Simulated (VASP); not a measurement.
# LaSe2 (R-3m) in VASP: further runs, part 2 of 2

VASP 6.6.1.

### 3 Single point, PBEsol

This run uses another cell than the first one, of 28.88 Å³/atom.

The input, INCAR:

```
SYSTEM = LaSe2
  PREC = Accurate
  ENCUT = 520
  EDIFF = 1E-6
  ISMEAR = 0
  SIGMA = 0.05
  LREAL = .FALSE.
  LASPH = .TRUE.
  NELM = 100
  ALGO = Normal
  ISIF = 2
  LWAVE = .FALSE.
  LCHARG = .FALSE.
  GGA = PS
  NBANDS = 18
```

The input, KPOINTS:

```
regular mesh
0
G
  8 8 8
  0 0 0
```

The input, POSCAR:

```
LaSe2
1.0
    2.4810420742      1.4324303094      4.0626597089
   -2.4810420742      1.4324303094      4.0626597089
    0.0000000000     -2.8648606188      4.0626597089
La Se
1 2
Direct
    0.0000000000      0.0000000000      0.0000000000
    0.2497250149      0.2497250149      0.2497250149
    0.7502749851      0.7502749851      0.7502749851
```

Potentials or basis: VASP PAW PBE potentials, release 64 (La, Se).

Launch:

```
$ cat potpaw_PBE.64/La/POTCAR potpaw_PBE.64/Se/POTCAR > POTCAR
$ mpirun -np 1 vasp_std > vasp.out
```

OUTCAR:

```text
SYSTEM = LaSe2
   PREC = Accurate
   ENCUT = 520
   EDIFF = 1E-6
   ISMEAR = 0
   LREAL = .FALSE.
   LASPH = .TRUE.
   NELM = 100
   ISIF = 2
   GGA = PS

 ion  position               nearest neighbor table
   1  0.000  0.000  0.000-   3 3.04   2 3.04   3 3.04   3 3.04   2 3.04   2 3.04   3 3.04   2 3.04

   2  0.250  0.250  0.250-   1 3.04   1 3.04   1 3.04   1 3.04
   3  0.750  0.750  0.750-   1 3.04   1 3.04   1 3.04   1 3.04

  LATTYP: Found a trigonal (rhomboedric) cell.
 ALAT       =     4.9711799681
 COS(alpha) =     0.5018280365

  Lattice vectors:

 A1 = (   2.4810420742,   1.4324303094,   4.0626597089)
 A2 = (  -2.4810420742,   1.4324303094,   4.0626597089)
 A3 = (   0.0000000000,  -2.8648606188,   4.0626597089)

Analysis of symmetry for initial positions (statically):
=====================================================================
 Subroutine PRICEL returns:
 Original cell was already a primitive cell.

 Routine SETGRP: Setting up the symmetry group for a
 trigonal (rhombohedral) supercell.

 Subroutine GETGRP returns: Found 12 space group operations
 (whereof 12 operations were pure point group operations)
[... 162 lines left out ...]
  ---------------------------------------------------
  free energy    TOTEN  =       -17.37000398 eV

  energy without entropy =      -17.36411953  energy(sigma->0) =      -17.36706176

 E-fermi :   4.1417     XC(G=0):  -9.4009

 val. band max:        4.1382445599   @ k =  -0.3750   0.3750   0.3750
 cond. band min:       4.1833930948   @ k =   0.3750   0.1250   0.1250
 fundamental gap:      0.0451485349
 Fermi energy:         4.1416909525

 k-point     1 :       0.0000    0.0000    0.0000
  band No.  band energies     occupation
      1     -27.4428      2.00000
      2     -11.1904      2.00000
      3     -11.1898      2.00000
      4     -11.1898      2.00000
      5      -8.2634      2.00000
      6      -6.6460      2.00000
[... 481 lines left out ...]
      5      -7.6008      2.00000
      6      -6.9572      2.00000
[... 10 lines left out ...]
     17       7.5101      0.00000
     18       7.5625      0.00000

 [... further k-points ...]
[... 5 lines left out ...]
  --------------------------------------------------------------------------------------
  -------------------------------------------------------------------------------------
  Total        0.0328877      0.0328877      0.0114747      0.0000000     -0.0000000      0.0000000
  in kB        0.6082390      0.6082390      0.2122176      0.0000000     -0.0000000      0.0000000
  external PRESSURE =       0.4762319 kB  Pullay stress =       0.0000000 kB

 VOLUME and BASIS-vectors are now :
 -----------------------------------------------------------------------------
  energy-cutoff  :      520.00
  volume of cell :       86.63
      direct lattice vectors                 reciprocal lattice vectors
     2.481042074  1.432430309  4.062659709     0.201528223  0.116352374  0.082048056
    -2.481042074  1.432430309  4.062659709    -0.201528223  0.116352374  0.082048056
     0.000000000 -2.864860619  4.062659709     0.000000000 -0.232704747  0.082048056

 POSITION                                       TOTAL-FORCE (eV/Angst)
 -----------------------------------------------------------------------------------
      0.00000      0.00000      0.00000         0.000000      0.000000      0.000000
      0.00000      0.00000      3.04364         0.000000      0.000000      0.001215
      0.00000      0.00000      9.14434         0.000000      0.000000     -0.001215
 -----------------------------------------------------------------------------------
    total drift:                               -0.000000     -0.000000      0.000000

  FREE ENERGIE OF THE ION-ELECTRON SYSTEM (eV)
  ---------------------------------------------------
  free  energy   TOTEN  =       -17.3700039797 eV

  energy  without entropy=      -17.3641195328  energy(sigma->0) =      -17.36706176
```

Wall time 4.8 min (1 thread of Oxide Virtual Turin-like, shared host); peak memory 0.28 GiB.

Results:

```yaml
Free_energy: -17.3700 eV
Pressure: 0.0 GPa
Band_gap_on_the_k_mesh: zero (an odd number of electrons rules out a gap without spin polarisation)
```

Levels at points of the mesh, in eV from the Fermi level:
| k point | band 10 | band 11 | band 12 | band 13 | band 14 | band 15 |
| --- | --- | --- | --- | --- | --- | --- |
| (0.00, 0.00, 0.00) | 0.11 | 0.11 | 0.11 | 2.59 | 2.59 | 3.34 |
| (0.50, 0.00, 0.00) | -1.48 | -0.97 | -0.95 | 3.03 | 3.23 | 3.24 |
| (0.50, 0.50, 0.00) | -0.38 | -0.37 | 0.56 | 2.72 | 3.03 | 3.22 |
| (0.50, 0.50, 0.50) | -1.48 | -0.97 | -0.97 | 3.03 | 3.23 | 3.24 |

Caveat: the PAW data sets were made with another functional, which shifts forces and pressure a little; spin-orbit coupling is left out, which moves the levels of the heavy elements.

### 4 Single point, PBEsol (29.45 Å³/atom)

This run uses another cell than the first one, of 29.45 Å³/atom.

The input, INCAR:

```
SYSTEM = LaSe2
ALGO     = Normal         ! electronic algorithm
EDIFF    = 1E-6           ! SCF threshold, eV
ENCUT    = 520            ! plane-wave cutoff, eV
GGA      = PS             ! functional
ISIF     = 2              ! what is computed and relaxed
ISMEAR   = 0              ! smearing method
LASPH    = .TRUE.         ! aspherical terms in the spheres
LCHARG   = .FALSE.        ! write CHGCAR
LREAL    = .FALSE.        ! projectors in reciprocal space
LWAVE    = .FALSE.        ! write WAVECAR
NBANDS   = 18             ! bands
NELM     = 100            ! most SCF steps
PREC     = Accurate       ! precision mode
SIGMA    = 0.05           ! smearing width, eV
```

The input, KPOINTS:

```
k-points
0
G
  8 8 8
  0 0 0
```

The input, POSCAR:

```
LaSe2
1.0
    2.4974732953      1.4419168793      4.0895655242
   -2.4974732953      1.4419168793      4.0895655242
    0.0000000000     -2.8838337586      4.0895655242
La Se
1 2
Direct
    0.0000000000      0.0000000000      0.0000000000
    0.2497250149      0.2497250149      0.2497250149
    0.7502749851      0.7502749851      0.7502749851
```

Potentials or basis: VASP PAW PBE potentials, release 64 (La, Se).

Launch:

```
$ cat potpaw_PBE.64/La/POTCAR potpaw_PBE.64/Se/POTCAR > POTCAR
$ mpirun -np 1 vasp_std > vasp.out
```

OUTCAR:

```text
SYSTEM = LaSe2
   EDIFF = 1E-6
   ENCUT = 520
   GGA = PS
   ISIF = 2
   ISMEAR = 0
   LASPH = .TRUE.
   LREAL = .FALSE.
   NELM = 100
   PREC = Accurate

 ion  position               nearest neighbor table
   1  0.000  0.000  0.000-   3 3.06   2 3.06   3 3.06   3 3.06   2 3.06   2 3.06   3 3.06   2 3.06

   2  0.250  0.250  0.250-   1 3.06   1 3.06   1 3.06   1 3.06
   3  0.750  0.750  0.750-   1 3.06   1 3.06   1 3.06   1 3.06

  LATTYP: Found a trigonal (rhomboedric) cell.
 ALAT       =     5.0041026493
 COS(alpha) =     0.5018280365

  Lattice vectors:

 A1 = (   2.4974732953,   1.4419168793,   4.0895655242)
 A2 = (  -2.4974732953,   1.4419168793,   4.0895655242)
 A3 = (   0.0000000000,  -2.8838337586,   4.0895655242)

Analysis of symmetry for initial positions (statically):
=====================================================================
 Subroutine PRICEL returns:
 Original cell was already a primitive cell.

 Routine SETGRP: Setting up the symmetry group for a
 trigonal (rhombohedral) supercell.

 Subroutine GETGRP returns: Found 12 space group operations
[... 162 lines left out ...]
  ext. energy  EPLUGINS =         0.00000000
  ---------------------------------------------------
  free energy    TOTEN  =       -17.36454338 eV

  energy without entropy =      -17.35857176  energy(sigma->0) =      -17.36155757

 E-fermi :   3.9587     XC(G=0):  -9.3150

 val. band max:        3.9570099749   @ k =  -0.3750   0.3750   0.3750
 cond. band min:       3.9965397398   @ k =   0.3750   0.1250   0.1250
 fundamental gap:      0.0395297649
 Fermi energy:         3.9587058369

 k-point     1 :       0.0000    0.0000    0.0000
  band No.  band energies     occupation
      1     -27.6854      2.00000
      2     -11.4166      2.00000
      3     -11.4160      2.00000
      4     -11.4160      2.00000
      5      -8.3713      2.00000
      6      -6.8142      2.00000
[... 481 lines left out ...]
      5      -7.7474      2.00000
      6      -7.1182      2.00000
[... 10 lines left out ...]
     17       7.2552      0.00000
     18       7.3016      0.00000

 [... further k-points ...]
[... 5 lines left out ...]
  --------------------------------------------------------------------------------------
  -------------------------------------------------------------------------------------
  Total       -0.5736409     -0.5736409     -0.5945077      0.0000000     -0.0000000      0.0000000
  in kB      -10.4011461    -10.4011461    -10.7794979      0.0000000     -0.0000000      0.0000000
  external PRESSURE =     -10.5272633 kB  Pullay stress =       0.0000000 kB

 VOLUME and BASIS-vectors are now :
 -----------------------------------------------------------------------------
  energy-cutoff  :      520.00
  volume of cell :       88.36
      direct lattice vectors                 reciprocal lattice vectors
     2.497473295  1.441916879  4.089565524     0.200202341  0.115586875  0.081508251
    -2.497473295  1.441916879  4.089565524    -0.200202341  0.115586875  0.081508251
     0.000000000 -2.883833759  4.089565524     0.000000000 -0.231173751  0.081508251

 POSITION                                       TOTAL-FORCE (eV/Angst)
 -----------------------------------------------------------------------------------
      0.00000      0.00000      0.00000         0.000000      0.000000      0.000000
      0.00000      0.00000      3.06380         0.000000     -0.000000      0.001777
      0.00000      0.00000      9.20490         0.000000      0.000000     -0.001777
 -----------------------------------------------------------------------------------
    total drift:                               -0.000000     -0.000000      0.000000

  FREE ENERGIE OF THE ION-ELECTRON SYSTEM (eV)
  ---------------------------------------------------
  free  energy   TOTEN  =       -17.3645433796 eV

  energy  without entropy=      -17.3585717639  energy(sigma->0) =      -17.36155757
```

OSZICAR:

```text
N       E                     dE             d eps       ncg     rms          rms(c)
DAV:   1     0.199916485235E+03    0.19992E+03   -0.83307E+03  2348   0.147E+03
DAV:   2     0.175628974037E+02   -0.18235E+03   -0.17380E+03  3104   0.237E+02
DAV:   3    -0.157995287939E+02   -0.33362E+02   -0.31986E+02  3720   0.134E+02
DAV:   4    -0.174272304675E+02   -0.16277E+01   -0.16117E+01  3650   0.293E+01
DAV:   5    -0.175052729515E+02   -0.78042E-01   -0.77775E-01  3726   0.507E+00    0.367E+00
DAV:   6    -0.173914666824E+02    0.11381E+00   -0.17263E-01  3822   0.212E+00    0.232E+00
DAV:   7    -0.173599877130E+02    0.31479E-01   -0.12643E-01  4024   0.248E+00    0.499E-01
DAV:   8    -0.173630167380E+02   -0.30290E-02   -0.91092E-03  3844   0.631E-01    0.163E-01
DAV:   9    -0.173640116023E+02   -0.99486E-03   -0.26054E-03  4144   0.370E-01    0.838E-02
DAV:  10    -0.173644628143E+02   -0.45121E-03   -0.12587E-03  3464   0.215E-01    0.211E-02
DAV:  11    -0.173645210016E+02   -0.58187E-04   -0.35750E-04  4568   0.112E-01    0.188E-02
DAV:  12    -0.173645363577E+02   -0.15356E-04   -0.55492E-05  3806   0.582E-02    0.100E-02
DAV:  13    -0.173645417568E+02   -0.53991E-05   -0.80744E-05  3776   0.569E-02    0.496E-03
DAV:  14    -0.173645430729E+02   -0.13161E-05   -0.14683E-05  4198   0.296E-02    0.331E-03
DAV:  15    -0.173645433796E+02   -0.30665E-06   -0.28585E-06  3376   0.118E-02
   1 F= -.17364543E+02 E0= -.17361558E+02  d E =-.597162E-02
```

stdout:

```text
POSCAR found type information on POSCAR LaSe
 POSCAR found :  2 types and       3 ions
 scaLAPACK will be used
 -----------------------------------------------------------------------------
|                                                                             |
|                                                                             |
|     You enforced a specific xc type in the INCAR file but a different       |
|     I HOPE YOU KNOW WHAT YOU ARE DOING!                                     |
|                                                                             |
 -----------------------------------------------------------------------------

 LDA part: xc-table for (Slater+PW92), standard interpolation
 POSCAR, INCAR and KPOINTS ok, starting setup
 FFT: planning ... GRIDC
 FFT: planning ... GRID_SOFT
 FFT: planning ... GRID
 WAVECAR not read
 entering main loop
```

Wall time 4.4 min (1 thread of Oxide Virtual Turin-like, shared host); peak memory 0.29 GiB.

What came out:

```yaml
Free_energy: -17.3645 eV
Pressure: -1.1 GPa
Band_gap_on_the_k_mesh: zero (an odd number of electrons rules out a gap without spin polarisation)
```

Levels at points of the mesh, in eV from the Fermi level:
| k point | band 8 | band 9 | band 10 | band 11 | band 12 | band 13 | band 14 | band 15 | band 16 | band 17 |
| --- | --- | --- | --- | --- | --- | --- | --- | --- | --- | --- |
| (0.00, 0.00, 0.00) | -3.11 | -3.11 | 0.11 | 0.11 | 0.12 | 2.61 | 2.61 | 3.27 | 3.27 | 3.27 |
| (0.50, 0.00, 0.00) | -2.38 | -1.58 | -1.45 | -0.95 | -0.93 | 2.98 | 3.17 | 3.18 | 3.22 | 3.24 |
| (0.50, 0.50, 0.00) | -2.10 | -2.09 | -0.36 | -0.35 | 0.55 | 2.72 | 2.98 | 3.15 | 3.16 | 3.28 |
| (0.50, 0.50, 0.50) | -2.37 | -1.58 | -1.45 | -0.95 | -0.95 | 2.98 | 3.18 | 3.18 | 3.22 | 3.22 |

Caveat: the PAW data sets were made with another functional, which shifts forces and pressure a little; spin-orbit coupling is left out, which moves the levels of the heavy elements.

### 5 Single point, PBEsol

This run uses another cell than the first one, of 29.74 Å³/atom.

The input, INCAR:

```
ALGO = Fast
EDIFF = 1E-6
ENCUT = 520
GGA = PS
ISIF = 2
ISMEAR = 0
LASPH = True
LCHARG = False
LREAL = False
LWAVE = False
NBANDS = 18
NELM = 80
PREC = Accurate
SIGMA = 0.05
```

The input, KPOINTS:

```
k-points
0
Gamma
  8 8 8
```

The input, POSCAR:

```
LaSe2
1.0
    2.4810420742      1.4324303094      4.1845395002
   -2.4810420742      1.4324303094      4.1845395002
    0.0000000000     -2.8648606188      4.1845395002
La Se
1 2
Direct
    0.0000000000      0.0000000000      0.0000000000
    0.2497250149      0.2497250149      0.2497250149
    0.7502749851      0.7502749851      0.7502749851
```

Launch:

```
$ cat potpaw_PBE.64/La/POTCAR potpaw_PBE.64/Se/POTCAR > POTCAR
$ mpirun -np 1 vasp_std > vasp.out
```

Run time: 11 min. Hardware: 1 thread of Oxide Virtual Turin-like, shared host; peak memory 0.3 GiB.

It converged, with:

* Free energy: -17.3503 eV
* Pressure: -1.5 GPa
* Largest force: 0.131 eV/Å
* Band gap on the k mesh: zero (an odd number of electrons rules out a gap without spin polarisation)

Forces in eV/Å, atoms in the order of the input:
```
La   0.000  0.000  0.000
Se   0.000  0.000 -0.131
Se   0.000  0.000  0.131
```

Stress tensor (GPa, compression positive):
```
-1.10  0.00  0.00
 0.00 -1.10  0.00
 0.00  0.00 -2.31
```

Levels at points of the mesh, in eV from the Fermi level:
```tsv
k point	band 10	band 11	band 12	band 13	band 14	band 15
(0.00, 0.00, 0.00)	0.09	0.09	0.14	2.61	2.61	3.23
(0.50, 0.00, 0.00)	-1.42	-1.00	-0.90	2.95	3.14	3.15
(0.50, 0.50, 0.00)	-0.45	-0.26	0.54	2.72	2.95	3.12
(0.50, 0.50, 0.50)	-1.48	-0.92	-0.92	2.96	3.14	3.14
```

Caveat: the PAW data sets were made with another functional, which shifts forces and pressure a little; spin-orbit coupling is left out, which moves the levels of the heavy elements.

### 6 Single point, PBEsol (30.03 Å³/atom)

This run uses another cell than the first one, of 30.03 Å³/atom.

The input, INCAR:

```
ALGO = Normal
EDIFF = 1E-7
ENCUT = 520
GGA = PS
ISIF = 2
ISMEAR = 0
LASPH = True
LCHARG = True
LELF = True
LREAL = False
LVHAR = True
LWAVE = False
NBANDS = 18
NELM = 60
PREC = Accurate
SIGMA = 0.05
```

KPOINTS is that of step 5.

The input, POSCAR:

```
LaSe2
1.0
    2.5136911087      1.4512802383      4.1161218886
   -2.5136911087      1.4512802383      4.1161218886
    0.0000000000     -2.9025604766      4.1161218886
La Se
1 2
Direct
    0.0000000000      0.0000000000      0.0000000000
    0.2497250149      0.2497250149      0.2497250149
    0.7502749851      0.7502749851      0.7502749851
```

Potentials or basis: VASP PAW PBE potentials, release 64 (La, Se).

Launch:

```
$ cat potpaw_PBE.64/La/POTCAR potpaw_PBE.64/Se/POTCAR > POTCAR
$ mpirun -np 1 vasp_std > vasp.out
```

Run time: 5.6 min. Hardware: 1 thread of Oxide Virtual Turin-like, shared host; peak memory 0.29 GiB.

The run converged. Its results:

| Property | Result |
| --- | --- |
| Free energy | -17.3478 eV |
| Pressure | -2.0 GPa |
| Band gap on the k mesh | zero (an odd number of electrons rules out a gap without spin polarisation) |

Forces on the atoms (eV/Å):
```
La   0.000  0.000  0.000
Se   0.000  0.000  0.002
Se   0.000  0.000 -0.002
```

Levels at points of the mesh, in eV from the Fermi level:
| k point | band 8 | band 9 | band 10 | band 11 | band 12 | band 13 | band 14 | band 15 | band 16 | band 17 |
| --- | --- | --- | --- | --- | --- | --- | --- | --- | --- | --- |
| (0.00, 0.00, 0.00) | -3.03 | -3.03 | 0.11 | 0.11 | 0.12 | 2.62 | 2.62 | 3.20 | 3.20 | 3.20 |
| (0.50, 0.00, 0.00) | -2.31 | -1.56 | -1.42 | -0.94 | -0.92 | 2.93 | 3.11 | 3.11 | 3.20 | 3.24 |
| (0.50, 0.50, 0.00) | -2.07 | -2.06 | -0.34 | -0.33 | 0.55 | 2.72 | 2.92 | 3.09 | 3.09 | 3.21 |
| (0.50, 0.50, 0.50) | -2.30 | -1.56 | -1.41 | -0.94 | -0.94 | 2.92 | 3.11 | 3.11 | 3.20 | 3.22 |

Caveat: the PAW data sets were made with another functional, which shifts forces and pressure a little; spin-orbit coupling is left out, which moves the levels of the heavy elements.

### 7 Overview

```csv
cell,gap on the mesh (eV),pressure (GPa)
"a = 4.938 Å, angles 59.9°, 3 atoms",none,1.3
"a = 4.971 Å, angles 59.9°, 3 atoms",none,0.0
"a = 5.004 Å, angles 59.9°, 3 atoms",none,-1.1
"a = 5.071 Å, angles 58.6°, 3 atoms",none,-1.5
"a = 5.037 Å, angles 59.9°, 3 atoms",none,-2.0
```

Alike in all rows: task single point; level PBEsol; potentials or basis VASP PAW PBE potentials, release 64 (La, Se); no spin polarisation; k mesh 8 × 8 × 8; cutoff (eV) 520; smearing gaussian 0.05 eV.

Caveats: the PAW data sets were made with another functional, which shifts forces and pressure a little; spin-orbit coupling is left out, which moves the levels of the heavy elements.

Absolute energies hang on the potentials; compare differences alone.

The gap in the log of VASP goes by the Fermi energy; the results here count the filled bands.